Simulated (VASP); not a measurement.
# MgI2 in VASP: further runs

Runs on MgI2. Level: HSE06. Tasks: single point.

Program: VASP 6.6.1. These are calculated values, not measurements. Logs are shortened: lines on timing, memory, paths and dates and some standing lists are left out, and cuts for length are marked.

## Step 1: The cell of the first run

The cell holds a slab with vacuum, 3 atoms: a = 4.072 Å, b = 4.072 Å, c = 29.900 Å, α = 90.00°, β = 90.00°, γ = 120.00°.

## Step 2: Single point, HSE06

Input file POSCAR:

```
MgI2
1.0
    4.0722385127      0.0000000000      0.0000000000
   -2.0361192563      3.5266620022      0.0000000000
    0.0000000000      0.0000000000     29.9000000000
Mg I
1 2
Direct
    0.0000000000      0.0000000000      0.5000000000
    0.3333333333      0.6666666667      0.5561655048
    0.6666666667      0.3333333333      0.4438344952
```

Input file INCAR.step1:

```
  ALGO = Normal
  DIPOL = 0.5 0.5 0.500
  EDIFF = 1E-5
  ENCUT = 520
  GGA = PE
  IDIPOL = 3
  ISIF = 2
  ISMEAR = 0
  LASPH = T
  LDIPOL = T
  LREAL = F
  LUSENCCL = F
  LWAVE = T
  NBANDS = 15
  NELM = 80
  PREC = Accurate
  SIGMA = 0.01
```

Input file INCAR.step2:

```
  ALGO = Normal
  DIPOL = 0.5 0.5 0.500
  EDIFF = 1E-6
  ENCUT = 520
  GGA = PE
  HFSCREEN = 0.2079
  IDIPOL = 3
  ISIF = 2
  ISMEAR = 0
  ISTART = 1
  LASPH = T
  LCHARG = T
  LDIPOL = T
  LELF = T
  LHFCALC = T
  LREAL = F
  LUSENCCL = F
  LVACPOTAV = T
  LVHAR = T
  LWAVE = F
  NBANDS = 15
  NELM = 80
  PREC = Accurate
  PRECFOCK = Normal
  SIGMA = 0.01
```

Input file KPOINTS:

```
k-points
0
Gamma
  3 3 1
```

Potentials or basis: VASP PAW PBE potentials, release 64 (Mg, I).

Launch:

```sh
$ cat potpaw_PBE.64/Mg/POTCAR potpaw_PBE.64/I/POTCAR > POTCAR
$ cp INCAR.step1 INCAR
$ mpirun -np 1 vasp_std > vasp.out
$ cp INCAR.step2 INCAR
$ mpirun -np 1 vasp_std > vasp.out
```

OUTCAR:

```text
EDIFF = 1E-6
   ENCUT = 520
   GGA = PE
   HFSCREEN = 0.2079
   ISIF = 2
   ISMEAR = 0
   ISTART = 1
   LASPH = T
   LHFCALC = T
   LREAL = F
   NELM = 80
   PREC = Accurate
   PRECFOCK = Normal

 ion  position               nearest neighbor table
   1  0.000  0.000  0.500-   2 2.89   3 2.89   2 2.89   3 2.89   3 2.89   2 2.89
   2  0.333  0.667  0.556-   1 2.89   1 2.89   1 2.89
   3  0.667  0.333  0.444-   1 2.89   1 2.89   1 2.89

  LATTYP: Found a hexagonal cell.
 ALAT       =     4.0722385127
 C/A-ratio  =     7.3423990041

  Lattice vectors:

 A1 = (   4.0722385127,   0.0000000000,   0.0000000000)
 A2 = (  -2.0361192563,   3.5266620022,   0.0000000000)
 A3 = (   0.0000000000,   0.0000000000,  29.9000000000)

Analysis of symmetry for initial positions (statically):
=====================================================================
 Subroutine PRICEL returns:
 Original cell was already a primitive cell.

 Routine SETGRP: Setting up the symmetry group for a
 hexagonal supercell.

 Subroutine GETGRP returns: Found 12 space group operations
 (whereof 12 operations were pure point group operations)
 out of a pool of 24 trial point group operations.

The static configuration has the point symmetry D_3d.

Analysis of symmetry for dynamics (positions and initial velocities):
=====================================================================
 Subroutine PRICEL returns:
 Original cell was already a primitive cell.

 Routine SETGRP: Setting up the symmetry group for a
 hexagonal supercell.

 Subroutine GETGRP returns: Found 12 space group operations
 (whereof 12 operations were pure point group operations)
 out of a pool of 24 trial point group operations.

The dynamic configuration has the point symmetry D_3d.

 Subroutine INISYM returns: Found 12 space group operations
 (whereof 12 operations are pure point group operations),
 and found     1 'primitive' translations

----------------------------------------------------------------------------------------

                                     Primitive cell

  volume of cell :     429.4061

  direct lattice vectors                    reciprocal lattice vectors
     4.072238513  0.000000000  0.000000000     0.245565184  0.141777125 -0.000000000
    -2.036119256  3.526662002  0.000000000     0.000000000  0.283554250  0.000000000
     0.000000000  0.000000000 29.900000000     0.000000000 -0.000000000  0.033444816

  length of vectors
     4.072238513  4.072238513 29.900000000     0.283554250  0.283554250  0.033444816

  position of ions in fractional coordinates (direct lattice)
     0.000000000  0.000000000  0.500000000
     0.333333333  0.666666667  0.556165505
     0.666666667  0.333333333  0.443834495

  ion indices of the primitive-cell ions
   primitive index   ion index
                 1           1
                 2           2
                 3           3

----------------------------------------------------------------------------------------

 KPOINTS: k-points

Automatic generation of k-mesh.
 Grid dimensions read from file:
 generate k-points for:    3    3    1

 Generating k-lattice:

  Cartesian coordinates                     Fractional coordinates (reciprocal lattice)
     0.081855061  0.047259042 -0.000000000     0.333333333  0.000000000  0.000000000
     0.000000000  0.094518083  0.000000000     0.000000000  0.333333333  0.000000000
     0.000000000 -0.000000000  0.033444816     0.000000000  0.000000000  1.000000000

  Length of vectors
     0.094518083  0.094518083  0.033444816

  Shift w.r.t. Gamma in fractional coordinates (k-lattice)
     0.000000000  0.000000000  0.000000000

 Subroutine IBZKPT returns following result:
 ===========================================

 Found      3 irreducible k-points:

 Following reciprocal coordinates:
            Coordinates               Weight
  0.000000  0.000000  0.000000      1.000000
  0.333333  0.000000  0.000000      6.000000
  0.333333  0.333333  0.000000      2.000000
   k-points           NKPTS =      3   k-points in BZ     NKDIM =      9   number of bands    NBANDS=     15
   number of dos      NEDOS =    301   number of ions     NIONS =      3
   total plane-waves  NPLWV = 201600
   dimension x,y,z NGX =    30 NGY =   30 NGZ =  224
   dimension x,y,z NGXF=    60 NGYF=   60 NGZF=  448
   ions per type =               1   2
   NGX,Y,Z   is equivalent  to a cutoff of  12.25, 12.25, 12.45 a.u.
   NGXF,Y,Z  is equivalent  to a cutoff of  24.49, 24.49, 24.91 a.u.
 SYSTEM =  unknown system
   PREC   = accura    normal or accurate (medium, high low for compatibility)
   ISTART =      1    job   : 0-new  1-cont  2-samecut
   ICHARG =      0    charge: 1-file 2-atom 10-const
   ISPIN  =      1    spin polarized calculation?
   LNONCOLLINEAR =      F non collinear calculations
   LSORBIT =      F    spin-orbit coupling
   LASPH  =      T    aspherical Exc in radial PAW
   ENCUT  =  520.0 eV  38.22 Ry    6.18 a.u.   7.57  7.57 55.59*2*pi/ulx,y,z
   NELM   =     80;   NELMIN=  2; NELMDL=  0     # of ELM steps
   EDIFF  = 0.1E-05   stopping-criterion for ELM
   LREAL  =      F    real-space projection
   EDIFFG = 0.1E-04   stopping-criterion for IOM
   NSW    =      0    number of steps for IOM
   IBRION =     -1    ionic relax: 0-MD 1-quasi-New 2-CG
   NFREE  =      0    steps in history (QN), initial steepest desc. (CG)
   ISIF   =      2    stress and relaxation
   ISYM   =      3    0-nonsym 1-usesym 2-fastsym
   POTIM  = 0.5000    time-step for ionic-motion
   TEBEG  =    0.0;   TEEND  =   0.0 temperature during run
   PSTRESS=    0.0 pullay stress
   NELECT =      16.0000    total number of electrons
   NUPDOWN=      -1.0000    fix difference up-down
   EMIN   =  10.00;   EMAX   =-10.00  energy-range for DOS
   EFERMI =   0.00;   METHOD = LEGACY
   ISMEAR =     0;   SIGMA  =   0.01  broadening in eV -4-tet -1-fermi 0-gaus
   EFERMI_NEDOS =   21; number of points for ismear=-14 and -15
   IALGO  =     38    algorithm
   IMIX   =      1    mixing-type and parameters
     AMIX     =   0.40;   BMIX     =  1.00
     AMIX_MAG =   1.60;   BMIX_MAG =  1.00
  volume/ion in A,a.u.               =     143.14       965.93
  Fermi-wavevector in a.u.,A,eV,Ry     =   0.546796  1.033295  4.067951  0.298986
  Thomas-Fermi vector in A             =   1.576764
   LORBIT       =      0    0 simple, 1 ext, 2 COOP (PROOUT), +10 PAW based schemes
   GGA     = PE    functional components
   LHFCALC =     T    Hartree Fock is set to
   PRECFOCK=normal    Normal, Fast or Accurate (Low or Medium for compatibility)
   ENCUT4O =  -1.0   cutoff for four orbital integrals eV
   NKREDX  =     1    reduce k-point grid by
   NKREDY  =     1    reduce k-point grid by
   NKREDZ  =     1    reduce k-point grid by
   AEXX    =    0.2500 exact exchange contribution
   HFSCREEN=    0.2079 screening length (either q_TF or 0.3 A-1)
   HFSCREENC=   0.2079 screening length for correlation (either q_TF or 0.3 A-1)
   ENCUTFOCK=  -1.0 apply spherical cutoff to Coloumb kernel
   IVDW    =     0    specifies the selected vdW correction
   LEPSILON=     F    determine dielectric tensor
   LRPA    =     F    only Hartree local field effects (RPA)
 non-spin polarized calculation
 Gauss-broadening in eV      SIGMA  =   0.01
  energy-cutoff  :      520.00
  volume of cell :      429.41
 maximum number of plane-waves:     11563
 NGX is ok and might be reduce to    30
  NGX = 24; NGY = 24; NGZ =168

 number of electron      15.9999998 magnetization

 dipolmoment           0.000000      0.000000      0.000000 electrons x Angstroem

 Free energy of the ion-electron system (eV)
  ---------------------------------------------------
  ext. energy  EPLUGINS =         0.00000000
  ---------------------------------------------------
  free energy    TOTEN  =        -9.04126103 eV

  energy without entropy =       -9.04126103  energy(sigma->0) =       -9.04126103

 E-fermi :  -4.7644     XC(G=0):  -1.8739

 val. band max:       -4.8647851764   @ k =   0.0000   0.0000   0.0000
 cond. band min:       0.2174354768   @ k =   0.3333   0.0000   0.0000
 fundamental gap:      5.0822206532
 Fermi energy:        -4.7643817219

 k-point     1 :       0.0000    0.0000    0.0000
  band No.  band energies     occupation
      1     -17.9953      2.00000
      2     -17.3712      2.00000
      3      -8.3545      2.00000
      4      -5.7684      2.00000
      5      -5.1714      2.00000
      6      -5.1714      2.00000
      7      -4.8648      2.00000
      8      -4.8648      2.00000
      9       0.3073      0.00000
     10       1.1126      0.00000
     11       1.7686      0.00000
     12       1.8921      0.00000
     13       2.2023      0.00000
     14       2.5489      0.00000
     15       2.9942      0.00000

 k-point     2 :       0.3333    0.0000    0.0000
  band No.  band energies     occupation
      1     -17.4253      2.00000
      2     -17.0477      2.00000
      3      -8.3570      2.00000
      4      -7.7710      2.00000
      5      -6.6888      2.00000
      6      -6.0004      2.00000
      7      -5.6349      2.00000
      8      -5.2783      2.00000
      9       0.2174      0.00000
     10       1.4997      0.00000
     11       2.0114      0.00000
     12       2.8728      0.00000
     13       2.9785      0.00000
     14       3.4874      0.00000
     15       3.5817      0.00000

 k-point     3 :       0.3333    0.3333    0.0000
  band No.  band energies     occupation
      1     -16.9786      2.00000
      2     -16.9786      2.00000
      3      -8.4244      2.00000
      4      -7.6961      2.00000
      5      -7.6961      2.00000
      6      -7.1734      2.00000
      7      -5.8433      2.00000
      8      -5.8433      2.00000
      9       0.5366      0.00000
     10       2.4583      0.00000
     11       2.4583      0.00000
     12       4.1322      0.00000
     13       4.3434      0.00000
     14       4.6120      0.00000
     15       4.6120      0.00000

------------------------ aborting loop because EDIFF is reached ----------------------------------------

 vacuum level on the upper side and lower side of the slab       (xc-potential included)        -0.035        -0.035

  FORCE on cell =-STRESS in cart. coord.  units (eV):
  Direction    XX          YY          ZZ          XY          YZ          ZX
  --------------------------------------------------------------------------------------
  -------------------------------------------------------------------------------------
  Total        1.6943710      1.6943710      0.0906275      0.0000000     -0.0000000      0.0000000
  in kB        6.3219470      6.3219470      0.3381443      0.0000000     -0.0000000      0.0000000
  external PRESSURE =       4.3273461 kB  Pullay stress =       0.0000000 kB

 VOLUME and BASIS-vectors are now :
 -----------------------------------------------------------------------------
  energy-cutoff  :      520.00
  volume of cell :      429.41
      direct lattice vectors                 reciprocal lattice vectors
     4.072238513  0.000000000  0.000000000     0.245565184  0.141777125 -0.000000000
    -2.036119256  3.526662002  0.000000000     0.000000000  0.283554250  0.000000000
     0.000000000  0.000000000 29.900000000     0.000000000 -0.000000000  0.033444816

 POSITION                                       TOTAL-FORCE (eV/Angst)
 -----------------------------------------------------------------------------------
      0.00000      0.00000     14.95000         0.000000      0.000000     -0.000000
     -0.00000      2.35111     16.62935         0.000000     -0.000000      0.028862
      2.03612      1.17555     13.27065        -0.000000      0.000000     -0.028862
 -----------------------------------------------------------------------------------
    total drift:                               -0.000012      0.000003      0.000029

  FREE ENERGIE OF THE ION-ELECTRON SYSTEM (eV)
  ---------------------------------------------------
  free  energy   TOTEN  =        -9.0412610282 eV

  energy  without entropy=       -9.0412610282  energy(sigma->0) =       -9.04126103

 vacuum level on the upper side and lower side of the slab         2.038         2.038
```

Wall time 59 s (1 × NVIDIA H100 80GB with 1 thread of AMD EPYC 7R13 (Zen 3), shared host); peak memory 1.4 GiB.

Results:

| Property | Result |
| --- | --- |
| Free energy | -9.0413 eV |
| Largest force | 0.029 eV/Å |
| Band gap on the k mesh | 5.08 eV (least direct gap 5.17 eV) |
| Ionisation potential of the upper face | 6.90 eV |

Forces in eV/Å, atoms in the order of the input:
```
Mg   0.000  0.000  0.000
I    0.000  0.000  0.029
I    0.000  0.000 -0.029
```

Caveat: the k points lie up to 0.59 Å⁻¹ apart; the PAW data sets were made with another functional, which shifts forces and pressure a little; spin-orbit coupling is left out, which moves the levels of the heavy elements.

## Step 3: Single point, HSE06

Input file POSCAR:

```
MgI2
1.0
    4.0644261213      0.0000000000      0.0000000000
   -2.0322130607      3.5198962729      0.0000000000
    0.0000000000      0.0000000000     56.3000000000
Mg I
3 6
Direct
    0.0000000000      0.0000000000      0.3829092230
    0.0000000000      0.0000000000      0.5000000000
    0.0000000000      0.0000000000      0.6170907770
    0.3333333333      0.6666666667      0.4126344329
    0.6666666667      0.3333333333      0.3530863370
    0.3333333333      0.6666666667      0.5296569440
    0.6666666667      0.3333333333      0.4703430560
    0.3333333333      0.6666666667      0.6469136630
    0.6666666667      0.3333333333      0.5873655671
```

Input file INCAR.step1:

```
SYSTEM = MgI2
PREC     = Accurate       ! precision mode
ENCUT    = 520            ! plane-wave cutoff, eV
EDIFF    = 1E-5           ! SCF threshold, eV
ISMEAR   = 0              ! smearing method
SIGMA    = 0.01           ! smearing width, eV
LREAL    = .False.        ! projectors in reciprocal space
LASPH    = .True.         ! aspherical terms in the spheres
NELM     = 60             ! most SCF steps
ALGO     = Normal         ! electronic algorithm
ISIF     = 2              ! what is computed and relaxed
LWAVE    = .True.         ! write WAVECAR
LDIPOL   = .True.       
IDIPOL   = 3            
DIPOL    = 0.5 0.5 0.500
NBANDS   = 34             ! bands
GGA      = PE             ! functional
LUSENCCL = .False.
```

Input file INCAR.step2:

```
SYSTEM = MgI2
PREC     = Accurate       ! precision mode
ENCUT    = 520            ! plane-wave cutoff, eV
EDIFF    = 1E-6           ! SCF threshold, eV
ISMEAR   = 0              ! smearing method
SIGMA    = 0.01           ! smearing width, eV
LREAL    = .False.        ! projectors in reciprocal space
LASPH    = .True.         ! aspherical terms in the spheres
NELM     = 60             ! most SCF steps
ALGO     = Normal         ! electronic algorithm
ISIF     = 2              ! what is computed and relaxed
LWAVE    = .False.        ! write WAVECAR
LCHARG   = .True.         ! write CHGCAR
LDIPOL   = .True.       
IDIPOL   = 3            
DIPOL    = 0.5 0.5 0.500
GGA      = PE             ! functional
LHFCALC  = .True.         ! exact exchange
HFSCREEN = 0.2079         ! screening, 1/A
PRECFOCK = Fast         
LELF     = .True.         ! ELF
LVHAR    = .True.       
LVACPOTAV= .True.       
NBANDS   = 34             ! bands
ISTART   = 1            
LUSENCCL = .False.
```

Input file KPOINTS:

```
regular mesh
0
Gamma
  3 3 1
  0 0 0
```

Potentials or basis: VASP PAW PBE potentials, release 64 (Mg, I).

Launch:

```sh
$ cat potpaw_PBE.64/Mg/POTCAR potpaw_PBE.64/I/POTCAR > POTCAR
$ cp INCAR.step1 INCAR
$ mpirun -np 1 vasp_std > vasp.out
$ cp INCAR.step2 INCAR
$ mpirun -np 1 vasp_std > vasp.out
```

It took 1.9 min on 1 × NVIDIA H100 80GB with 1 thread of AMD EPYC 7R13 (Zen 3), shared host; peak memory 1.6 GiB.

The run converged. Its results:

* Free energy: -26.9649 eV
* Largest force: 0.153 eV/Å
* Band gap on the k mesh: 4.86 eV (least direct gap 5.04 eV)
* Ionisation potential of the upper face: 6.87 eV

Forces in eV/Å, atoms in the order of the input:
```
Mg   0.000  0.000 -0.044
Mg   0.000  0.000  0.000
Mg   0.000  0.000  0.044
I    0.000  0.000 -0.153
I    0.000  0.000 -0.050
I    0.000  0.000 -0.128
I    0.000  0.000  0.128
I    0.000  0.000  0.050
I    0.000  0.000  0.153
```

Levels at points of the mesh, in eV from the valence-band top:
```tsv
k point	band 20	band 21	band 22	band 23	band 24	band 25	band 26	band 27	band 28	band 29
(0.00, 0.00, 0.00)	-0.11	-0.04	-0.04	0.00	0.00	5.04	5.36	5.82	5.86	5.97
```

Caveat: the k points lie up to 0.60 Å⁻¹ apart; the PAW data sets were made with another functional, which shifts forces and pressure a little; spin-orbit coupling is left out, which moves the levels of the heavy elements.
